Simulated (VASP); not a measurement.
# CO in VASP: further runs

Runs on CO. Level: PBE+D3(BJ). Tasks: single point, molecular dynamics.

Program: VASP 6.6.1. These are calculated values, not measurements. Logs are shortened: lines on timing, memory, paths and dates and some standing lists are left out, and cuts for length are marked.

## (1) The cell of the first run

The cell holds a disordered packing, 12 atoms: a = 7.034 Å, b = 7.034 Å, c = 7.034 Å, α = 90.00°, β = 90.00°, γ = 90.00°.

## (2) Single point, PBE+D3(BJ)

The input, INCAR:

```
PREC     = Accurate       # precision mode
ENCUT    = 520            # plane-wave cutoff, eV
EDIFF    = 1E-6           # SCF threshold, eV
ISMEAR   = -1             # smearing method
SIGMA    = 0.02           # smearing width, eV
LREAL    = F              # projectors in reciprocal space
LASPH    = T              # aspherical terms in the spheres
NELM     = 80             # most SCF steps
ALGO     = Normal         # electronic algorithm
ISIF     = 2              # what is computed and relaxed
LWAVE    = F              # write WAVECAR
LCHARG   = F              # write CHGCAR
GGA      = PE             # functional
IVDW     = 12             # dispersion correction
NBANDS   = 42             # bands
```

The input, KPOINTS:

```
regular mesh
0
Gamma
  1 1 1
```

The input, POSCAR:

```
CO
1.0
    7.0338500000      0.0000000000      0.0000000000
    0.0000000000      7.0338500000      0.0000000000
    0.0000000000      0.0000000000      7.0338500000
O C
6 6
Direct
    0.8898540629      0.6335363990      0.3276157439
   -0.1459797977      0.2293196471      0.0273107900
    0.2671936422      0.8167362113      0.9044833199
    0.4864334610      0.4914378328      0.3850664999
    0.3383637695      0.0575360578      0.3537038748
    0.7085308899      0.6836085501      0.9003746170
    0.9244155050      0.7901789205      0.3113373188
   -0.1327011523      0.0707436184      0.0372768825
    0.2348784805      0.7339081726      0.7704884238
    0.3560070232      0.5344868031      0.2938078008
    0.4259118406     -0.0326848028      0.4529098573
    0.6911861925      0.7112178963      0.7399645998
```

Potentials or basis: VASP PAW PBE potentials, release 64 (O, C).

The run is started by

```bash
$ cat potpaw_PBE.64/O/POTCAR potpaw_PBE.64/C/POTCAR > POTCAR
$ mpirun -np 1 vasp_gam > vasp.out
```

OUTCAR:

```text
PREC = Accurate
   ENCUT = 520
   EDIFF = 1E-6
   ISMEAR = -1
   LREAL = F
   LASPH = T
   NELM = 80
   ISIF = 2
   GGA = PE
   IVDW = 12
 IVDW          = 12

 ion  position               nearest neighbor table
   1  0.890  0.634  0.328-   7 1.13
   2  0.854  0.229  0.027-   8 1.12
   3  0.267  0.817  0.904-   9 1.13
   4  0.486  0.491  0.385-  10 1.16
   5  0.338  0.058  0.354-  11 1.13
   6  0.709  0.684  0.900-  12 1.15
   7  0.924  0.790  0.311-   1 1.13
   8  0.867  0.071  0.037-   2 1.12
   9  0.235  0.734  0.770-   3 1.13
  10  0.356  0.534  0.294-   4 1.16
  11  0.426  0.967  0.453-   5 1.13
  12  0.691  0.711  0.740-   6 1.15

  LATTYP: Found a simple cubic cell.
 ALAT       =     7.0338500000

  Lattice vectors:

 A1 = (   7.0338500000,   0.0000000000,   0.0000000000)
 A2 = (   0.0000000000,   7.0338500000,   0.0000000000)
 A3 = (   0.0000000000,   0.0000000000,   7.0338500000)

Analysis of symmetry for initial positions (statically):
=====================================================================
 Subroutine PRICEL returns:
 Original cell was already a primitive cell.

 Routine SETGRP: Setting up the symmetry group for a
 simple cubic supercell.

 Subroutine GETGRP returns: Found  1 space group operations
 (whereof  1 operations were pure point group operations)
 out of a pool of 48 trial point group operations.

The static configuration has the point symmetry C_1 .

Analysis of symmetry for dynamics (positions and initial velocities):
=====================================================================
 Subroutine PRICEL returns:
 Original cell was already a primitive cell.

 Routine SETGRP: Setting up the symmetry group for a
 simple cubic supercell.

 Subroutine GETGRP returns: Found  1 space group operations
 (whereof  1 operations were pure point group operations)
 out of a pool of 48 trial point group operations.

The dynamic configuration has the point symmetry C_1 .

 Subroutine INISYM returns: Found  1 space group operations
[... 94 lines left out ...]
   LREAL  =      F    real-space projection
   EDIFFG = 0.1E-04   stopping-criterion for IOM
   NSW    =      0    number of steps for IOM
   IBRION =     -1    ionic relax: 0-MD 1-quasi-New 2-CG
   NFREE  =      0    steps in history (QN), initial steepest desc. (CG)
   ISIF   =      2    stress and relaxation
   ISYM   =      2    0-nonsym 1-usesym 2-fastsym
   POTIM  = 0.5000    time-step for ionic-motion
   TEBEG  =    0.0;   TEEND  =   0.0 temperature during run
   PSTRESS=    0.0 pullay stress
   NELECT =      60.0000    total number of electrons
   NUPDOWN=      -1.0000    fix difference up-down
   EMIN   =  10.00;   EMAX   =-10.00  energy-range for DOS
   EFERMI =   0.00;   METHOD = LEGACY
   ISMEAR =    -1;   SIGMA  =   0.02  broadening in eV -4-tet -1-fermi 0-gaus
   EFERMI_NEDOS =   21; number of points for ismear=-14 and -15
   IALGO  =     38    algorithm
   IMIX   =      4    mixing-type and parameters
     AMIX     =   0.40;   BMIX     =  1.00
     AMIX_MAG =   1.60;   BMIX_MAG =  1.00
  volume/ion in A,a.u.               =      29.00       195.70
  Fermi-wavevector in a.u.,A,eV,Ry     =   0.911169  1.721859 11.295944  0.830228
  Thomas-Fermi vector in A             =   2.035417
   LORBIT       =      0    0 simple, 1 ext, 2 COOP (PROOUT), +10 PAW based schemes
   GGA     = PE    functional components
   LHFCALC =     F    Hartree Fock is set to
   AEXX    =    0.0000 exact exchange contribution
   IVDW    =    12    specifies the selected vdW correction
   LEPSILON=     F    determine dielectric tensor
   LRPA    =     F    only Hartree local field effects (RPA)
 non-spin polarized calculation
  energy-cutoff  :      520.00
  volume of cell :      348.00
 maximum number of plane-waves:      4718
 NGX is ok and might be reduce to    54
   NGX = 27   NGY = 27   NGZ = 27

 number of electron      60.0000000 magnetization

 Free energy of the ion-electron system (eV)
  ---------------------------------------------------
  ext. energy  EPLUGINS =         0.00000000
  ---------------------------------------------------
  free energy    TOTEN  =       -88.42318902 eV

  energy without entropy =      -88.42318902  energy(sigma->0) =      -88.42318902

 E-fermi :  -4.8350     XC(G=0):  -5.4766

 val. band max:       -5.3293441949   @ k =   0.0000   0.0000   0.0000
 cond. band min:      -0.0596520446   @ k =   0.0000   0.0000   0.0000
 fundamental gap:      5.2696921503
 Fermi energy:        -4.8349964046

 k-point     1 :       0.0000    0.0000    0.0000
  band No.  band energies     occupation
      1     -26.8297      2.00000
      2     -26.7825      2.00000
      3     -26.7296      2.00000
      4     -26.3314      2.00000
      5     -26.2975      2.00000
      6     -26.1871      2.00000
[... 34 lines left out ...]
     41       1.4389      0.00000
     42       1.5464      0.00000

------------------------ aborting loop because EDIFF is reached ----------------------------------------

 Edisp (eV)   -0.57362

 E8    (eV) :    -0.1511

  FORCE on cell =-STRESS in cart. coord.  units (eV):
  Direction    XX          YY          ZZ          XY          YZ          ZX
  --------------------------------------------------------------------------------------
  -------------------------------------------------------------------------------------
  Total      -0.06837     5.94993     1.03925    -0.13270    -0.24116     0.12895
  in kB      -0.31476    27.39324     4.78468    -0.61092    -1.11028     0.59366
  external pressure =       10.62 kB  Pullay stress =        0.00 kB

 VOLUME and BASIS-vectors are now :
 -----------------------------------------------------------------------------
  energy-cutoff  :      520.00
  volume of cell :      348.00
      direct lattice vectors                 reciprocal lattice vectors
     7.033850000  0.000000000  0.000000000     0.142169651  0.000000000  0.000000000
     0.000000000  7.033850000  0.000000000     0.000000000  0.142169651  0.000000000
     0.000000000  0.000000000  7.033850000     0.000000000  0.000000000  0.142169651

 POSITION                                       TOTAL-FORCE (eV/Angst)
 -----------------------------------------------------------------------------------
      6.25910      4.45620      2.30440        -0.256674     -1.055808     -0.058574
      6.00705      1.61300      0.19210        -0.205669      2.784233     -0.051018
      1.87940      5.74480      6.36200         0.246644      0.766741      1.171137
      3.42150      3.45670      2.70850        -1.492903      0.417046     -1.043621
      2.38000      0.40470      2.48790        -1.109205      1.122180     -1.287123
      4.98370      4.80840      6.33310        -0.127521      0.031627     -0.843395
      6.50220      5.55800      2.18990         0.346992      0.906620      0.353195
      6.10045      0.49760      0.26220         0.159690     -2.511752     -0.224530
      1.65210      5.16220      5.41950        -0.395372     -0.742864     -1.113485
      2.50410      3.75950      2.06660         1.530829     -0.505829      1.022610
      2.99580      6.80395      3.18570         1.052620     -1.000963      1.178755
      4.86170      5.00260      5.20480         0.250570     -0.211231      0.896050
 -----------------------------------------------------------------------------------
    total drift:                                0.000308     -0.000776     -0.000954

  FREE ENERGIE OF THE ION-ELECTRON SYSTEM (eV)
  ---------------------------------------------------
  free  energy   TOTEN  =       -88.9968086698 eV

  energy  without entropy=      -88.9968086697  energy(sigma->0) =      -88.99680867
```

OSZICAR:

```text
N       E                     dE             d eps       ncg     rms          rms(c)
DAV:   1     0.569257879297E+03    0.56926E+03   -0.30230E+04    84   0.124E+03
DAV:   2    -0.279268110759E+02   -0.59718E+03   -0.58151E+03   120   0.300E+02
DAV:   3    -0.921018805683E+02   -0.64175E+02   -0.63707E+02   104   0.111E+02
DAV:   4    -0.933304320856E+02   -0.12286E+01   -0.12179E+01    96   0.174E+01
DAV:   5    -0.933494399066E+02   -0.19008E-01   -0.18988E-01   102   0.212E+00    0.172E+01
DAV:   6    -0.893760770180E+02    0.39734E+01   -0.10735E+01    86   0.183E+01    0.911E+00
DAV:   7    -0.886311198631E+02    0.74496E+00   -0.94676E-01   112   0.603E+00    0.481E+00
DAV:   8    -0.884344026842E+02    0.19672E+00   -0.98605E-01   108   0.430E+00    0.120E+00
DAV:   9    -0.884247347608E+02    0.96679E-02   -0.68393E-02   104   0.136E+00    0.427E-01
DAV:  10    -0.884233425489E+02    0.13922E-02   -0.61987E-03   110   0.477E-01    0.123E-01
DAV:  11    -0.884234415322E+02   -0.98983E-04   -0.12750E-03    88   0.201E-01    0.628E-02
DAV:  12    -0.884232601552E+02    0.18138E-03   -0.44188E-04    96   0.124E-01    0.235E-02
DAV:  13    -0.884232095885E+02    0.50567E-04   -0.10766E-04   112   0.663E-02    0.173E-02
DAV:  14    -0.884231932221E+02    0.16366E-04   -0.17416E-05    88   0.235E-02    0.839E-03
DAV:  15    -0.884231893912E+02    0.38309E-05   -0.32428E-06    96   0.101E-02    0.307E-03
DAV:  16    -0.884231890177E+02    0.37350E-06   -0.45626E-07    72   0.389E-03
   1 F= -.88996809E+02 E0= -.88996809E+02  d E =-.189522E-10
```

Wall time 43 s (1 thread of Intel Xeon 8259CL, shared host); peak memory 0.36 GiB.

What came out:

```
Free energy                : -88.9968 eV
Pressure                   : 1.1 GPa
Largest force              : 2.792 eV/Å
Dispersion energy per atom : -0.048 eV
```

Forces in eV/Å, atoms in the order of the input:
```
O   -0.257 -1.056 -0.059
O   -0.206  2.784 -0.051
O    0.247  0.767  1.171
O   -1.493  0.417 -1.044
O   -1.109  1.122 -1.287
O   -0.128  0.032 -0.843
C    0.347  0.907  0.353
C    0.160 -2.512 -0.225
C   -0.395 -0.743 -1.113
C    1.531 -0.506  1.023
C    1.053 -1.001  1.179
C    0.251 -0.211  0.896
```

Stress tensor (GPa, compression positive):
```
-0.03 -0.06  0.06
-0.06  2.74 -0.11
 0.06 -0.11  0.48
```

Levels at points of the mesh, in eV from the Fermi level:
```
           k point  band 28  band 29  band 30  band 31  band 32  band 33
(0.00, 0.00, 0.00)    -1.30    -1.09    -0.49     4.78     4.90     5.15
```

Caveat: the k points lie up to 0.89 Å⁻¹ apart; the atoms stand as in a frame of molecular dynamics.

## (3) Single point, PBE+D3(BJ)

The input, INCAR:

```
SYSTEM = CO
  PREC = Accurate
  ENCUT = 520
  EDIFF = 1E-6
  ISMEAR = -1
  SIGMA = 0.02
  LREAL = .FALSE.
  LASPH = .TRUE.
  NELM = 100
  ALGO = Normal
  ISIF = 2
  LWAVE = .FALSE.
  LCHARG = .FALSE.
  GGA = PE
  IVDW = 12
  NBANDS = 42
```

The input, KPOINTS:

```
regular mesh
0
G
  1 1 1
  0 0 0
```

The input, POSCAR:

```
CO
1.0
    7.0338500000      0.0000000000      0.0000000000
    0.0000000000      7.0338500000      0.0000000000
    0.0000000000      0.0000000000      7.0338500000
O C
6 6
Direct
    0.8808973748      0.5996858051      0.2993808512
   -0.1668360855      0.1882184010     -0.0641469466
    0.2568294746      0.8416016833      0.9255244283
    0.4302195810      0.4304470525      0.5300511100
    0.3651911826      0.0664643119      0.3915636529
    0.6907596835      0.6067232028      0.9161696653
    0.9736630721      0.6985363634      0.3872132616
   -0.1388997491      0.0625119956      0.0295002026
    0.2151453329      0.7020621708      0.8575957690
    0.3644803344      0.5019441700      0.4039892804
    0.4365887814      0.0101082622      0.5248334838
    0.7606787179      0.6127654130      0.7705026408
```

Potentials or basis: VASP PAW PBE potentials, release 64 (O, C).

The run is started by

```bash
$ cat potpaw_PBE.64/O/POTCAR potpaw_PBE.64/C/POTCAR > POTCAR
$ mpirun -np 1 vasp_gam > vasp.out
```

OUTCAR:

```text
SYSTEM = CO
   PREC = Accurate
   ENCUT = 520
   EDIFF = 1E-6
   ISMEAR = -1
   LREAL = .FALSE.
   LASPH = .TRUE.
   NELM = 100
   ISIF = 2
   GGA = PE
   IVDW = 12
 IVDW          = 12

 ion  position               nearest neighbor table
   1  0.881  0.600  0.299-   7 1.14
   2  0.833  0.188  0.936-   8 1.12
   3  0.257  0.842  0.926-   9 1.13
   4  0.430  0.430  0.530-  10 1.12
   5  0.365  0.066  0.392-  11 1.13
   6  0.691  0.607  0.916-  12 1.14
   7  0.974  0.699  0.387-   1 1.14
   8  0.861  0.063  0.030-   2 1.12
   9  0.215  0.702  0.858-   3 1.13
  10  0.364  0.502  0.404-   4 1.12
  11  0.437  0.010  0.525-   5 1.13
  12  0.761  0.613  0.771-   6 1.14

  LATTYP: Found a simple cubic cell.
 ALAT       =     7.0338500000

  Lattice vectors:

 A1 = (   7.0338500000,   0.0000000000,   0.0000000000)
 A2 = (   0.0000000000,   7.0338500000,   0.0000000000)
[... 180 lines left out ...]
  band No.  band energies     occupation
      1     -26.9626      2.00000
      2     -26.9247      2.00000
      3     -26.6938      2.00000
      4     -26.6723      2.00000
      5     -26.5578      2.00000
      6     -26.3927      2.00000
[... 34 lines left out ...]
     41       1.2447      0.00000
     42       1.4348      0.00000

------------------------ aborting loop because EDIFF is reached ----------------------------------------

 Edisp (eV)   -0.55130

 E8    (eV) :    -0.1427

  FORCE on cell =-STRESS in cart. coord.  units (eV):
  Direction    XX          YY          ZZ          XY          YZ          ZX
  --------------------------------------------------------------------------------------
  -------------------------------------------------------------------------------------
  Total       1.19907     5.24364     4.98077    -0.48403    -1.86085     1.81068
  in kB       5.52047    24.14152    22.93124    -2.22845    -8.56726     8.33629
  external pressure =       17.53 kB  Pullay stress =        0.00 kB

 VOLUME and BASIS-vectors are now :
 -----------------------------------------------------------------------------
  energy-cutoff  :      520.00
  volume of cell :      348.00
      direct lattice vectors                 reciprocal lattice vectors
     7.033850000  0.000000000  0.000000000     0.142169651  0.000000000  0.000000000
     0.000000000  7.033850000  0.000000000     0.000000000  0.142169651  0.000000000
     0.000000000  0.000000000  7.033850000     0.000000000  0.000000000  0.142169651

 POSITION                                       TOTAL-FORCE (eV/Angst)
 -----------------------------------------------------------------------------------
      6.19610      4.21810      2.10580        -0.532128     -0.619648     -0.500525
      5.86035      1.32390      6.58265        -0.472849      2.204284     -1.672108
      1.80650      5.91970      6.51000         0.383856      1.319829      0.661067
      3.02610      3.02770      3.72830         1.209017     -1.063035      2.329143
      2.56870      0.46750      2.75420        -0.408912      0.090650     -0.781643
      4.85870      4.26760      6.44420        -0.331322      0.005137      0.567414
      6.84860      4.91340      2.72360         0.534048      0.658662      0.476010
      6.05685      0.43970      0.20750         0.459321     -2.218650      1.696565
      1.51330      4.93820      6.03220        -0.388592     -1.333366     -0.574821
      2.56370      3.53060      2.84160        -1.116863      1.362608     -2.324734
      3.07090      0.07110      3.69160         0.409593     -0.439640      0.653259
      5.35050      4.31010      5.41960         0.254830      0.033168     -0.529626
 -----------------------------------------------------------------------------------
    total drift:                               -0.000825     -0.001056     -0.002424

  FREE ENERGIE OF THE ION-ELECTRON SYSTEM (eV)
  ---------------------------------------------------
  free  energy   TOTEN  =       -89.1381536021 eV

  energy  without entropy=      -89.1381536021  energy(sigma->0) =      -89.13815360
```

stdout:

```text
POSCAR found type information on POSCAR O C
 POSCAR found :  2 types and      12 ions
 scaLAPACK will be used
 LDA part: xc-table for (Slater+PW92), standard interpolation
 POSCAR, INCAR and KPOINTS ok, starting setup
 FFT: planning ... GRIDC
 FFT: planning ... GRID_SOFT
 FFT: planning ... GRID
 WAVECAR not read
 entering main loop
```

It took 42 s on 1 thread of Intel Xeon 8259CL, shared host; peak memory 0.35 GiB.

What came out:

```yaml
Free_energy: -89.1382 eV
Pressure: 1.8 GPa
Largest_force: 2.917 eV/Å
Dispersion_energy_per_atom: -0.046 eV
```

Forces on the atoms (eV/Å):
```
O   -0.532 -0.620 -0.501
O   -0.473  2.204 -1.672
O    0.384  1.320  0.661
O    1.209 -1.063  2.329
O   -0.409  0.091 -0.782
O   -0.331  0.005  0.567
C    0.534  0.659  0.476
C    0.459 -2.219  1.697
C   -0.389 -1.333 -0.575
C   -1.117  1.363 -2.325
C    0.410 -0.440  0.653
C    0.255  0.033 -0.530
```

Stress tensor (GPa, compression positive):
```
 0.55 -0.22  0.83
-0.22  2.41 -0.86
 0.83 -0.86  2.29
```

Levels at points of the mesh, in eV from the Fermi level:
```tsv
k point	band 27	band 28	band 29	band 30	band 31	band 32	band 33	band 34
(0.00, 0.00, 0.00)	-1.14	-1.07	-0.91	-0.57	5.38	5.45	5.51	5.69
```

Caveat: the k points lie up to 0.89 Å⁻¹ apart; the atoms stand as in a frame of molecular dynamics.

[end of part 1 of 2]
